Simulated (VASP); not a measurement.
# LuAgTe2 (alpha-NaFeO2 type (invented)) in VASP: notebook

The runs below take LuAgTe2 (alpha-NaFeO2 type (invented)) through single point, with PBE.

Everything below comes from runs of VASP 6.6.1. Logs are shortened: lines on timing, memory, paths and dates and some standing lists are left out, and cuts for length are marked.

## 1. The cell of the first run

It takes space group R-3m (No. 166, trigonal). Conventional cell: a = 4.319 Å, b = 4.319 Å, c = 20.985 Å, α = 90.00°, β = 90.00°, γ = 120.00°. Ag (site symmetry -3m) has 6 Te at 3.05 Å within 4.0 Å. Lu (site symmetry -3m) has 6 Te at 3.05 Å within 4.0 Å. Te (site symmetry 3m) has 3 Ag at 3.05 Å and 3 Lu at 3.05 Å within 4.0 Å.

## 2. Single point, PBE (strain hydro of -0.005, then relaxed in part)

Input file INCAR:

```
SYSTEM = LuAgTe2
PREC = Accurate ; ENCUT = 520
EDIFF = 1E-6 ; ISMEAR = 0
SIGMA = 0.01 ; LREAL = .FALSE.
LASPH = .TRUE. ; NELM = 80
ALGO = Normal ; ISIF = 2
LWAVE = .FALSE. ; LCHARG = .FALSE.
GGA = PE ; NBANDS = 32
```

Input file KPOINTS:

```
regular mesh
0
G
  6 6 6
  0 0 0
```

Input file POSCAR:

```
LuAgTe2
1.0
    2.1592900654      1.2466665435      6.9950383402
   -2.1592900654      1.2466665435      6.9950383402
    0.0000000000     -2.4933335580      6.9950382563
Ag Lu Te
1 1 2
Direct
    1.0000000000      0.0000000000      0.0000000000
    0.5000000000      0.5000000000      0.5000000000
    0.2500141500      0.2500141500      0.2500141500
    0.7499858500      0.7499858500      0.7499858500
```

Potentials or basis: VASP PAW PBE potentials, release 64 (Ag, Lu, Te).

Started as:

```bash
cat potpaw_PBE.64/Ag/POTCAR potpaw_PBE.64/Lu/POTCAR potpaw_PBE.64/Te/POTCAR > POTCAR
mpirun -np 1 vasp_std > vasp.out
```

OUTCAR:

```text
SYSTEM = LuAgTe2
   PREC = Accurate
   ENCUT = 520
   EDIFF = 1E-6
   ISMEAR = 0
   LREAL = .FALSE.
   LASPH = .TRUE.
   NELM = 80
   ISIF = 2
   GGA = PE

 ion  position               nearest neighbor table
   1  0.000  0.000  0.000-   4 3.05   4 3.05   3 3.05   3 3.05   4 3.05   3 3.05
   2  0.500  0.500  0.500-   3 3.05   3 3.05   4 3.05   4 3.05   3 3.05   4 3.05
   3  0.250  0.250  0.250-   1 3.05   1 3.05   1 3.05   2 3.05   2 3.05   2 3.05
   4  0.750  0.750  0.750-   1 3.05   1 3.05   1 3.05   2 3.05   2 3.05   2 3.05

  LATTYP: Found a trigonal (rhomboedric) cell.
 ALAT       =     7.4261209550
 COS(alpha) =     0.8309061036

  Lattice vectors:

 A1 = (   2.1592900654,   1.2466665435,   6.9950383402)
 A2 = (  -2.1592900654,   1.2466665435,   6.9950383402)
 A3 = (   0.0000000000,  -2.4933335580,   6.9950382563)

Analysis of symmetry for initial positions (statically):
=====================================================================
 Subroutine PRICEL returns:
 Original cell was already a primitive cell.

 Routine SETGRP: Setting up the symmetry group for a
 trigonal (rhombohedral) supercell.

 Subroutine GETGRP returns: Found 12 space group operations
 (whereof 12 operations were pure point group operations)
 out of a pool of 12 trial point group operations.

The static configuration has the point symmetry D_3d.

Analysis of symmetry for dynamics (positions and initial velocities):
=====================================================================
 Subroutine PRICEL returns:
 Original cell was already a primitive cell.

 Routine SETGRP: Setting up the symmetry group for a
 trigonal (rhombohedral) supercell.

 Subroutine GETGRP returns: Found 12 space group operations
 (whereof 12 operations were pure point group operations)
 out of a pool of 12 trial point group operations.

The dynamic configuration has the point symmetry D_3d.

 Subroutine INISYM returns: Found 12 space group operations
 (whereof 12 operations are pure point group operations),
 and found     1 'primitive' translations

----------------------------------------------------------------------------------------

                                     Primitive cell

  volume of cell :     112.9803

  direct lattice vectors                    reciprocal lattice vectors
     2.159290065  1.246666543  6.995038340     0.231557588  0.133689835  0.047652828
[... 84 lines left out ...]
   ISPIN  =      1    spin polarized calculation?
   LNONCOLLINEAR =      F non collinear calculations
   LSORBIT =      F    spin-orbit coupling
   LASPH  =      T    aspherical Exc in radial PAW
   ENCUT  =  520.0 eV  38.22 Ry    6.18 a.u.  13.81 13.81 13.81*2*pi/ulx,y,z
   NELM   =     80;   NELMIN=  2; NELMDL= -5     # of ELM steps
   EDIFF  = 0.1E-05   stopping-criterion for ELM
   LREAL  =      F    real-space projection
   EDIFFG = 0.1E-04   stopping-criterion for IOM
   NSW    =      0    number of steps for IOM
   IBRION =     -1    ionic relax: 0-MD 1-quasi-New 2-CG
   NFREE  =      0    steps in history (QN), initial steepest desc. (CG)
   ISIF   =      2    stress and relaxation
   ISYM   =      2    0-nonsym 1-usesym 2-fastsym
   POTIM  = 0.5000    time-step for ionic-motion
   TEBEG  =    0.0;   TEEND  =   0.0 temperature during run
   PSTRESS=    0.0 pullay stress
   NELECT =      48.0000    total number of electrons
   NUPDOWN=      -1.0000    fix difference up-down
   EMIN   =  10.00;   EMAX   =-10.00  energy-range for DOS
   EFERMI =   0.00;   METHOD = LEGACY
   ISMEAR =     0;   SIGMA  =   0.01  broadening in eV -4-tet -1-fermi 0-gaus
   EFERMI_NEDOS =   21; number of points for ismear=-14 and -15
   IALGO  =     38    algorithm
   IMIX   =      4    mixing-type and parameters
     AMIX     =   0.40;   BMIX     =  1.00
     AMIX_MAG =   1.60;   BMIX_MAG =  1.00
  volume/ion in A,a.u.               =      28.25       190.61
  Fermi-wavevector in a.u.,A,eV,Ry     =   1.230706  2.325697 20.607894  1.514637
  Thomas-Fermi vector in A             =   2.365544
   LORBIT       =      0    0 simple, 1 ext, 2 COOP (PROOUT), +10 PAW based schemes
   GGA     = PE    functional components
   LHFCALC =     F    Hartree Fock is set to
   AEXX    =    0.0000 exact exchange contribution
   IVDW    =     0    specifies the selected vdW correction
   LEPSILON=     F    determine dielectric tensor
   LRPA    =     F    only Hartree local field effects (RPA)
 non-spin polarized calculation
 Gauss-broadening in eV      SIGMA  =   0.01
  energy-cutoff  :      520.00
  volume of cell :      112.98
 maximum number of plane-waves:      3058
   NGX = 27   NGY = 27   NGZ = 27

 number of electron      47.9999998 magnetization

 Free energy of the ion-electron system (eV)
  ---------------------------------------------------
  ext. energy  EPLUGINS =         0.00000000
  ---------------------------------------------------
  free energy    TOTEN  =       -16.59345358 eV

  energy without entropy =      -16.59345358  energy(sigma->0) =      -16.59345358

 E-fermi :   5.3816     XC(G=0):  -9.9614

 val. band max:        5.3106821735   @ k =   0.5000   0.5000   0.5000
 cond. band min:       5.9297048406   @ k =   0.5000   0.5000  -0.0000
 fundamental gap:      0.6190226670
 Fermi energy:         5.3815847381

 k-point     1 :       0.0000    0.0000    0.0000
  band No.  band energies     occupation
      1     -51.5540      2.00000
      2     -22.2306      2.00000
      3     -22.1865      2.00000
      4     -22.1865      2.00000
      5      -6.4550      2.00000
      6      -5.3380      2.00000
[... 829 lines left out ...]
     31       9.7995      0.00000
     32      11.1160      0.00000

 [... further k-points ...]
[... 5 lines left out ...]
  --------------------------------------------------------------------------------------
  -------------------------------------------------------------------------------------
  Total        0.6429879      0.6429879      0.5522600      0.0000000      0.0000000      0.0000000
  in kB        9.1182336      9.1182336      7.8316176      0.0000000      0.0000000      0.0000000
  external PRESSURE =       8.6893616 kB  Pullay stress =       0.0000000 kB

 VOLUME and BASIS-vectors are now :
 -----------------------------------------------------------------------------
  energy-cutoff  :      520.00
  volume of cell :      112.98
      direct lattice vectors                 reciprocal lattice vectors
     2.159290065  1.246666543  6.995038340     0.231557588  0.133689835  0.047652828
    -2.159290065  1.246666543  6.995038340    -0.231557588  0.133689835  0.047652828
     0.000000000 -2.493333558  6.995038256     0.000000000 -0.267379673  0.047652819

 POSITION                                       TOTAL-FORCE (eV/Angst)
 -----------------------------------------------------------------------------------
      0.00000      0.00000      0.00000         0.000000     -0.000000      0.000000
      0.00000     -0.00000     10.49256        -0.000000     -0.000000     -0.000000
      0.00000     -0.00000      5.24658         0.000000     -0.000000      0.022218
      0.00000     -0.00000     15.73854         0.000000      0.000000     -0.022218
 -----------------------------------------------------------------------------------
    total drift:                               -0.000000     -0.000000      0.000000

  FREE ENERGIE OF THE ION-ELECTRON SYSTEM (eV)
  ---------------------------------------------------
  free  energy   TOTEN  =       -16.5934535791 eV

  energy  without entropy=      -16.5934535791  energy(sigma->0) =      -16.59345358
```

stdout:

```text
POSCAR found type information on POSCAR AgLuTe
 POSCAR found :  3 types and       4 ions
 scaLAPACK will be used
 LDA part: xc-table for (Slater+PW92), standard interpolation
 POSCAR, INCAR and KPOINTS ok, starting setup
 FFT: planning ... GRIDC
 FFT: planning ... GRID_SOFT
 FFT: planning ... GRID
 WAVECAR not read
 entering main loop
```

Wall time 4.8 min (1 thread of Intel Xeon Platinum 8559C (Emerald Rapids), shared host); peak memory 0.52 GiB.

Results:

- Free energy: -16.5935 eV
- Pressure: 0.9 GPa
- Largest force: 0.022 eV/Å
- Band gap on the k mesh: 0.62 eV (least direct gap 1.60 eV)

Forces in eV/Å, atoms in the order of the input:
```
Ag   0.000  0.000  0.000
Lu   0.000  0.000  0.000
Te   0.000  0.000  0.022
Te   0.000  0.000 -0.022
```

Caveat: the cell differs from its parent crystal (strain hydro of -0.005, then relaxed in part); semilocal functionals underestimate gaps, and a narrow one can read as zero; spin-orbit coupling is left out, which moves the levels of the heavy elements.

[end of part 1 of 2]
